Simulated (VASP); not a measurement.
BeO (wurtzite): the LDA mean ε∞ (DFPT) against the volume, with shape and ions relaxed at each volume; LDA's own equilibrium is at 6.668 Å³/atom. VASP (PAW), 520 eV cut-off, 11×11×6 Γ-centred mesh, Gaussian smearing of 0.010 eV, potentials Be O.  Fit the value as a straight line in ln V.

| V (Å³/atom) | LDA mean ε∞ (DFPT) |
|---|---|
| 6.067 | 3.08 |
| 6.268 | 3.08 |
| 6.468 | 3.09 |
| 6.668 | 3.09 |
| 6.868 | 3.10 |
| 7.068 | 3.11 |

Task: Fit the rows as the text says and predict the value at 5.867.

Result: The slope against ln V is 0.20. The line misses the rows by up to 0.00 and gives 3.07 at 5.867. The run gave 3.07, +0.00 from the line.

Left out are failed runs and those whose mesh is unfit for this quantity.

The compound is BeO in the wurtzite structure.
